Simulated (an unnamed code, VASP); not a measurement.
**Cross-check of TaS2 (zigzag TaS2 ribbon N=6 bare edges) between VASP and the unnamed code**

Wanted: the spread between two codes on one cell, functional and k mesh. Of the first pair: The structure shown is the start of the unnamed-code relaxation below; VASP solves that cell, so the two are compared at the walk's first step.

Main program and level: unnamed code; plane waves, with VASP 6.6.1 beside it; PBE.

## Step 1: The structure

The cell holds 18 atoms: 6 Ta and 12 S. Its edges and angles: a = 22.427 Å, b = 10.140 Å, c = 3.340 Å, α = 90.0°, β = 90.0°, γ = 90.0°. Vacuum lies along a and b. The structure's axis is c.

## Step 2: unnamed code: relaxation, PBE

The unnamed code runs on its default PAW (the set named soft_2) files.

The two programs are compared at the cell with which this relaxation starts, whose forces are those of its first step.

input.yaml

```yaml
crystal:
  lattice:
    - [22.427, 0.0, 0.0]
    - [0.0, 10.14, 0.0]
    - [0.0, 0.0, 3.34]
  atoms:
    - { symbol: Ta, position: [0.15606189, 0.5, 0.0], spin: 0.6 }
    - { symbol: S, position: [0.328028706, 0.654832347, 0.0] }
    - { symbol: S, position: [0.328028706, 0.345167653, 0.0] }
    - { symbol: Ta, position: [0.414012115, 0.5, 0.0] }
    - { symbol: S, position: [0.585978931, 0.654832347, 0.0] }
    - { symbol: S, position: [0.585978931, 0.345167653, 0.0] }
    - { symbol: Ta, position: [0.67196234, 0.5, 0.0] }
    - { symbol: S, position: [0.843929156, 0.654832347, 0.0] }
    - { symbol: S, position: [0.843929156, 0.345167653, 0.0] }
    - { symbol: S, position: [0.199053594, 0.654832347, 0.5] }
    - { symbol: S, position: [0.199053594, 0.345167653, 0.5] }
    - { symbol: Ta, position: [0.285037002, 0.5, 0.5] }
    - { symbol: S, position: [0.457003819, 0.654832347, 0.5] }
    - { symbol: S, position: [0.457003819, 0.345167653, 0.5] }
    - { symbol: Ta, position: [0.542987227, 0.5, 0.5] }
    - { symbol: S, position: [0.714954044, 0.654832347, 0.5] }
    - { symbol: S, position: [0.714954044, 0.345167653, 0.5] }
    - { symbol: Ta, position: [0.800937452, 0.5, 0.5], spin: 0.6 }
magnetization:
  spin_polarized: true
kpoints:
  mp_grid: { grid: [1, 1, 24] }
scf:
  occupations: { method: fermi_dirac, width: 0.05 }
hamiltonian:
  xc: pbe
relax:
  cell: { fix: [a, b, alpha, beta, gamma] }
  max_steps: 60
```

The run is started by

```console
$ dft run input.yaml --threads 4 --pin off --max-ram 16384MiB --backend cpu --events-out ev --progress --plain --runs-dir out
```

Numbers of over 12 decimals in the logs are rounded to 6 here.

Output:

```text
Engine: dft, aarch64-unknown-linux-gnu
Pseudopotentials: kind: paw
Pseudopotential: Ta, paw, valence charge 13, recommended cutoff 420 eV (normal), Ta.paw
Pseudopotential: S, paw, valence charge 6, recommended cutoff 420 eV (normal), S.paw
Functional definition: PBE
  parameter kappa = 0.804
  parameter beta = 0.066725
  exchange = pbe_x(kappa = kappa, mu = beta*pi^2/3)
  correlation = pbe_c(beta = beta)
Crystal: 18 atoms, lattice volume = 759.549 Å³
Basis set: ecut = 420 eV, 14933 PW (Γ), exchange–correlation on 300×144×48 points (8 copies of the dense FFT grid, shifted against one another)
Bands: 94, of which v1, the nominal top of the filled ones, is band 75 counted from 1 (74 counted from 0)
Symmetry: 4 space group operations
Space group: Pmm2 (ITA 25), of the structure as read, at distance tolerance 9.1e-5 Å
Magnetic group: BNS 25.57 (UNI 155), of the structure as read, at distance tolerance 9.1e-5 Å
k-points: 13 of 24
Non-local potential: Ta, projectors of the file, l = 0: 3, l = 1: 2, l = 2: 2, l = 3: 1
Non-local potential: S, projectors of the file, l = 0: 2, l = 1: 2, l = 2: 2
PAW form: soft (Blöchl's): semilocal exchange-correlation on the pseudo side does not see the compensation charge
PAW one-centre angular grid: Ta, 590 points (default); XC on 64 Gauss nodes
PAW one-centre angular grid: S, 110 points (default); XC on 64 Gauss nodes
Initial density: superposition of atomic densities (neutral atoms: chi_scale 0, normalization atom)
Starting moments: Σ|m| = 1.2 μB on 2 of 18 sites
Initial wavefunctions: pseudopotential atomic-orbital guess
Functional: x = pbe(κ = 0.804, μ = 0.219515), c = pbe(β = 0.066725)
SCF iter   1: F=—  HF=-70438.592489 eV  |F-HF|=—  |Δ(HF+E_count)|=         —  Δρ=1.93e-2 (↑1.93e-2 ↓1.82e-2)  dr2=3.21e1  dr2_m=3.65e-2  M=0.678 μB ∫|m|=0.932 μB  β_m=0.30  ethr=3.10e-3  ⟨swp⟩=8.2  Hψ=10861  notcnv=0  defer=103
Mixer restart at iter 1: flushing history
preconditioner: auto → LDOS  [metal: Δε(μ)=0.008 eV  Ē_g=8.325 eV  σ=0.050 eV  W_gap=0.04  n_scr=114 (ndim 8)  ℏωp=13.6 eV  f_vac=0.457  D(μ)=10.49/eV (n_scr^D=46)]
spin=Collinear: LDOS preconditioning applied to the charge; magnetization (m = ρ↑ − ρ↓) channel mixes plain (no charge-response kernel on spin).
SCF iter   2: F=—  HF=-70434.573639 eV  |F-HF|=—  |Δ(HF+E_count)|=    4.02e0  Δρ=1.21e-2 (↑1.21e-2 ↓1.16e-2)  dr2=1.11e1  dr2_m=1.75e-2  M=0.634 μB ∫|m|=0.908 μB  β_m=0.47  ethr=3.10e-3  ⟨swp⟩=3.0  Hψ=4295  notcnv=0  defer=278
SCF iter   3: F=—  HF=-70433.443650 eV  |F-HF|=—  |Δ(HF+E_count)|=    1.13e0  Δρ=7.80e-3 (↑7.80e-3 ↓7.72e-3)  dr2=1.29e1  dr2_m=5.63e-3  M=0.498 μB ∫|m|=0.793 μB  β_m=0.53  ethr=3.10e-3  ⟨swp⟩=3.4  Hψ=3857  notcnv=0  defer=278
SCF iter   4: F=—  HF=-70433.284515 eV  |F-HF|=—  |Δ(HF+E_count)|=   1.59e-1  Δρ=4.66e-3 (↑4.66e-3 ↓4.46e-3)  dr2=3.77e0  dr2_m=4.50e-3  M=0.625 μB ∫|m|=0.887 μB  β_m=0.74  ethr=3.10e-3  ⟨swp⟩=3.0  Hψ=2998  notcnv=0  defer=222
SCF iter   5: F=—  HF=-70433.272252 eV  |F-HF|=—  |Δ(HF+E_count)|=   1.23e-2  Δρ=2.01e-3 (↑2.01e-3 ↓1.90e-3)  dr2=7.23e-1  dr2_m=2.39e-3  M=0.803 μB ∫|m|=1.117 μB  β_m=0.69  ethr=2.52e-3  ⟨swp⟩=1.7  Hψ=2473  notcnv=0  defer=224
SCF iter   6: F=—  HF=-70433.247855 eV  |F-HF|=—  |Δ(HF+E_count)|=   2.44e-2  Δρ=1.04e-3 (↑7.81e-4 ↓1.04e-3)  dr2=1.39e-1  dr2_m=1.88e-3  M=0.893 μB ∫|m|=1.284 μB  β_m=0.84  ethr=4.82e-4  ⟨swp⟩=2.4  Hψ=2713  notcnv=0  defer=225
SCF iter   7: F=—  HF=-70433.251603 eV  |F-HF|=—  |Δ(HF+E_count)|=         —  Δρ=1.03e-3 (↑1.03e-3 ↓7.77e-4)  dr2=1.57e-2  dr2_m=5.09e-3  M=1.127 μB ∫|m|=1.656 μB  β_m=0.84  ethr=9.24e-5  ⟨swp⟩=2.5  Hψ=3043  notcnv=0  defer=222
SCF iter   8: F=—  HF=-70433.298182 eV  |F-HF|=—  |Δ(HF+E_count)|=         —  Δρ=2.30e-3 (↑1.75e-3 ↓2.30e-3)  dr2=4.30e-2  dr2_m=2.80e-2  M=1.607 μB ∫|m|=2.210 μB  β_m=0.84  ethr=1.04e-5  ⟨swp⟩=2.0  Hψ=3832  notcnv=0  defer=223
SCF iter   9: F=—  HF=-70433.298374 eV  |F-HF|=—  |Δ(HF+E_count)|=   1.93e-4  Δρ=1.36e-3 (↑7.01e-4 ↓1.36e-3)  dr2=6.55e-2  dr2_m=6.15e-3  M=1.790 μB ∫|m|=2.450 μB  β_m=0.92  ethr=1.04e-5  ⟨swp⟩=2.8  Hψ=3879  notcnv=0  defer=224
[...]
iter 10 did not close the SCF: its close was put off for a magnetic moment that had not settled (scf_convergence_deferred on its scf_iter line)
SCF iter  10: F=-70434.076581 eV  HF=-70434.076581 eV  |F-HF|=7.92e-9  |Δ(HF+E_count)|=   9.75e-9  Δρ=3.86e-7 (↑2.16e-7 ↓3.86e-7)  dr2=8.88e-9  dr2_m=4.34e-10  M=1.404 μB ∫|m|=1.497 μB  β_m=0.99  ethr=3.19e-12  ⟨swp⟩=1.8  Hψ=8628  notcnv=0
iter 11 did not close the SCF: its close was put off for a magnetic moment that had not settled (scf_convergence_deferred on its scf_iter line)
SCF iter  11: F=-70434.076581 eV  HF=-70434.076581 eV  |F-HF|=1.64e-9  |Δ(HF+E_count)|=   1.67e-9  Δρ=2.77e-7 (↑1.92e-7 ↓2.77e-7)  dr2=2.27e-9  dr2_m=2.98e-10  M=1.404 μB ∫|m|=1.497 μB  β_m=1.00  ethr=3.19e-12  ⟨swp⟩=2.0  Hψ=7782  notcnv=0
SCF iter  12: F=-70434.076581 eV  HF=-70434.076581 eV  |F-HF|=6.98e-10  |Δ(HF+E_count)|=   2.11e-9  Δρ=1.96e-7 (↑1.96e-7 ↓1.59e-7)  dr2=1.01e-9  dr2_m=1.53e-10  M=1.404 μB ∫|m|=1.496 μB  ethr=1.51e-12  ⟨swp⟩=1.8  Hψ=7376  notcnv=0
[...]
spin=Collinear: LDOS preconditioning applied to the charge; magnetization (m = ρ↑ − ρ↓) channel mixes plain (no charge-response kernel on spin).
SCF iter   2: F=—  HF=-70434.076160 eV  |F-HF|=—  |Δ(HF+E_count)|=   1.85e-4  Δρ=1.40e-6 (↑1.40e-6 ↓1.38e-6)  dr2=9.64e-9  dr2_m=3.52e-10  M=1.404 μB ∫|m|=1.496 μB  β_m=0.60  ethr=3.79e-11  ⟨swp⟩=3.7  Hψ=6596  notcnv=0
SCF iter   3: F=—  HF=-70434.076160 eV  |F-HF|=—  |Δ(HF+E_count)|=   1.13e-8  Δρ=4.56e-7 (↑4.56e-7 ↓4.54e-7)  dr2=1.31e-9  dr2_m=2.75e-10  M=1.404 μB ∫|m|=1.496 μB  β_m=0.66  ethr=6.42e-12  ⟨swp⟩=2.2  Hψ=4319  notcnv=0
SCF iter   4: F=-70434.076160 eV  HF=-70434.076160 eV  |F-HF|=2.91e-11  |Δ(HF+E_count)|=   1.50e-9  Δρ=1.40e-7 (↑1.40e-7 ↓1.22e-7)  dr2=1.60e-10  dr2_m=8.86e-11  M=1.404 μB ∫|m|=1.496 μB  ethr=1.00e-12  ⟨swp⟩=3.0  Hψ=9931  notcnv=0
SCF 10 converged in 4 iterations: F = -70434.076160 eV  dr2 = 1.60e-10
relax step  10: F+E_penalty+E_count = -70434.07616015 eV  Δ(F+E_penalty+E_count) = +4.208e-4 eV  max|allowed force component| = 8.234e-3 eV/Å  Δτ_max = 0.0000 Å  P = +0.003 GPa  Ω = 752.891 Å³  fix = [a, b, alpha, beta, gamma]  reactions: a -0.064, b +0.076 GPa  stress off target by 2.13e-3 GPa on what of the cell is left free  SCF on the basis re-selected at this cell (its energy is not comparable with the rows above)  (4 SCF iters)
basis re-selected at this cell: Δ(F+E_penalty+E_count) = +4.208e-4 eV, ΔP = -0.000 GPa vs the last step (what re-selecting the basis moved, of the pressure what is left beyond the Pulay correction that the steps carried, after the strain that the cell walked since its last selection, with what the two solves' SCF thresholds leave and, on support functions, any second-order correction that the steps lacked; it is no m [...]
SCF converged after 4 iterations
Magnetization: 1.4038 μB (75.7019 up, 74.2981 down)
Absolute magnetization: 1.4968 μB (∫|ρ↑−ρ↓|, with the PAW one-centre terms)
Spin contamination: 0.0621 ħ² per cell (⟨S²⟩ above its minimum at these occupations)
Per-site moments (μB) at R_I (Å): [(0.048277, 0.998630), (0.0021402, 1.019535), (0.0021402, 1.019535), (0.011985, 1.019535), (0.012084, 1.018801), (0.012084, 1.018801), (0.126101, 1.018801), (0.223813, 1.004971), (0.223813, 1.004971), (0.00242766, 0.998630), (0.00242766, 0.998630), (-0.00400095, 1.026170), (0.00585114, 1.024448), (0.00585114, 1.024448), (0.071337, 1.019248), (0.021393, 1.028316), (0.021393, 1.028316), (0.039357, 1.004971)]
Free energy (F): -70434.076160 eV
Harris-Foulkes:  -70434.076160 eV  (|F-HF|=2.91e-11)
Internal energy: -70433.968174 eV  (E = F + TS)
E sigma→0 (E₀):  -70434.022167 eV
Entropy (-TS):   -0.107986 eV (-5.999 meV/atom)
Fermi energy:    1.639545 eV
--- Per-component energies (eV) ---
  E_band       = -2352.951051
  E_kinetic    = 3471.689485
  E_local      = -36648.066943  (includes V_loc(G=0)·N_el)
  E_nonlocal   = 427.131320
  E_hartree    = 16701.553758
  E_xc         = -2473.542722
  E_vxc        = -2269.619569  (∫ρ·V_xc dr)
  E_paw        = -57582.742934  (= ΣΔE_a)
  E_vpaw       = -737.193340  (= ΣTr[D̂ρ^β])
  E_aug_tail   = 0.000904  (compensation charges beyond the density's cutoff)
  E_ewald      = 5670.008957
  E_smearing   = -0.107986  (= −TS)
  E_closure    = 0.000000  (closes the sum)
  Σ components = -70434.076160   (vs F -70434.076160, Δ=0.00e0)
--- Forces (eV/Å), atoms counted from 1 ---
  atom   1  Ta    -0.00232331     0.00000000    -0.00000000
  atom   2  S     -0.00025629     0.00017095    -0.00000000
  atom   3  S     -0.00025629    -0.00017095     0.00000000
  atom   4  Ta     0.00058968     0.00000000    -0.00000000
  atom   5  S     -0.00057565     0.00081361    -0.00000000
  atom   6  S     -0.00057565    -0.00081361     0.00000000
  atom   7  Ta    -0.00229543     0.00000000    -0.00000000
  atom   8  S      0.00200215    -0.00254369     0.00000000
  atom   9  S      0.00200215     0.00254369    -0.00000000
  atom  10  S      0.00115561    -0.00099990     0.00000000
  atom  11  S      0.00115561     0.00099990    -0.00000000
  atom  12  Ta     0.00025788    -0.00000000    -0.00000000
  atom  13  S     -0.00100231     0.00038155    -0.00000000
  atom  14  S     -0.00100231    -0.00038155     0.00000000
  atom  15  Ta     0.00412692     0.00000000    -0.00000000
  atom  16  S      0.00262201     0.00185479    -0.00000000
  atom  17  S      0.00262201    -0.00185479     0.00000000
  atom  18  Ta    -0.00823342     0.00000000     0.00000000
  max |Σ_I F_I| component: 1.34e-5 eV/Å
--- Stress (GPa, compression-positive) ---
       -0.064003      -0.000000      -0.000000
       -0.000000       0.075583      -0.000000
       -0.000000      -0.000000      -0.002134
  P = ⅓ Tr σ = 0.0031 GPa (0.031 kbar)
--- Relaxed structure (9 steps of the walk, 7 accepted, 1 SCFs on fresh bases) ---
  F+E_penalty+E_count = -70434.07616015 eV   max|allowed force component| = 8.234e-3 eV/Å   (the final SCF, on the basis selected at the relaxed cell)
  cell:  # Å, volume = 752.8910 Å³
    - [22.427, 0, 0]
    - [0, 10.14, 0]
    - [0, 0, 3.310724]
  atoms:
    - { symbol: Ta, position: [0.171675, 0.5, 0] }
    - { symbol: S, position: [0.326102, 0.655751, 1.5481663624349407e-19] }
    - { symbol: S, position: [0.326102, 0.344249, -1.5481663624349281e-19] }
    - { symbol: Ta, position: [0.410875, 0.5, 0] }
    - { symbol: S, position: [0.584929, 0.656535, 2.868968989558538e-19] }
    - { symbol: S, position: [0.584929, 0.343465, -2.8689689895585316e-19] }
    - { symbol: Ta, position: [0.669302, 0.5, 0] }
    - { symbol: S, position: [0.846855, 0.648113, -1.1324495103263831e-18] }
    - { symbol: S, position: [0.846855, 0.351887, 1.13244951032638e-18] }
    - { symbol: S, position: [0.193174, 0.667599, 0.500000] }
    - { symbol: S, position: [0.193174, 0.332401, 0.500000] }
    - { symbol: Ta, position: [0.282548, 0.5, 0.500000] }
    - { symbol: S, position: [0.456502, 0.652159, 0.500000] }
    - { symbol: S, position: [0.456502, 0.347841, 0.500000] }
    - { symbol: Ta, position: [0.543922, 0.5, 0.500000] }
    - { symbol: S, position: [0.715909, 0.652197, 0.500000] }
    - { symbol: S, position: [0.715909, 0.347803, 0.500000] }
    - { symbol: Ta, position: [0.803631, 0.5, 0.500000] }
```

Wall time 21 min (4 threads of Arm Neoverse V1, shared host); peak memory 2.6 GiB.

(Part 1 of 3 ends here.)

[Lines on the potential files, build, host, timing and source positions are cut from VASP's logs without a mark.]

[Logs are printed without paths, hosts, clocks, repeated set-up lines and the standing remarks that a program may print on its own settings, such as how far it seeks lower states.]

[Hosts, paths, dates, database ids (printed as entryN), source tags and the programs' standing remarks are cut or masked in the printed files.]

[VASP runs that did not converge can be left out without a line of their own.]
